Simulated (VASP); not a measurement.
Computed with r2SCAN+rVV10, VASP's PBE PAW potentials (set 64) (plane waves; VASP).

A VASP calculation is set up with these files.

POSCAR:
```
C
1.0
  1.2285164087  -2.1278523465   0.0000000000
  1.2285164087   2.1278523465   0.0000000000
  0.0000000000   0.0000000000   6.6425006132
C
4
Cart
  1.2285164087   2.1278523465   1.6606251533
  2.4570328174   0.0000000000   4.9818754599
  1.2285164087   0.7092855341   1.6606251533
  1.2285164087  -0.7092855341   4.9818754599
```

### INCAR
```
ALGO = Normal
BPARAM = 11.95
CPARAM = 0.0093
EDIFF = 1E-6
EDIFFG = -0.02
ENCUT = 520
IBRION = 2
ISIF = 3
ISMEAR = 0
LASPH = .TRUE.
LCHARG = .FALSE.
LMIXTAU = .TRUE.
LREAL = .FALSE.
LUSE_VDW = .TRUE.
LWAVE = .FALSE.
METAGGA = R2SCAN
NELM = 100
NSW = 60
PREC = Accurate
SIGMA = 0.05
SYSTEM = C
```

**KPOINTS**
```
K-points
0
G
  9 9 3
```

POTCAR, in this order: C (PBE.64 set). Program: vasp_std.

Estimate the energy per atom (σ→0) and the band gap (on the k-mesh).

- energy per atom (σ→0): -9.853 eV/atom
- band gap (on the k-mesh): none (metal, semimetal or under 0.01 eV)

**OSZICAR**
```
...
       N       E                     dE             d eps       ncg     rms          rms(c)
DAV:   1    -0.394126374059E+02   -0.15668E-03   -0.28867E-03   608   0.532E-01    0.313E-02
DAV:   2    -0.394125778319E+02    0.59574E-04   -0.69316E-05   680   0.807E-02    0.236E-02
DAV:   3    -0.394125517063E+02    0.26126E-04   -0.78955E-05   648   0.995E-02    0.231E-03
DAV:   4    -0.394126152766E+02   -0.63570E-04   -0.22025E-05   616   0.549E-02    0.331E-03
DAV:   5    -0.394126178855E+02   -0.26088E-05   -0.48771E-07   492   0.830E-03    0.293E-03
DAV:   6    -0.394126171886E+02    0.69684E-06   -0.22234E-07   384   0.462E-03
   3 F= -.39412617E+02 E0= -.39411974E+02  d E =-.261012E-04
```

The compound is C in the graphite structure. This run relaxes it. Symmetry was kept, so distortions that lower it aren't found. The k-mesh is coarse (spacing up to 0.33 per Å, 2π included), so the numbers may not be converged in it. The start is the result of an earlier pass.
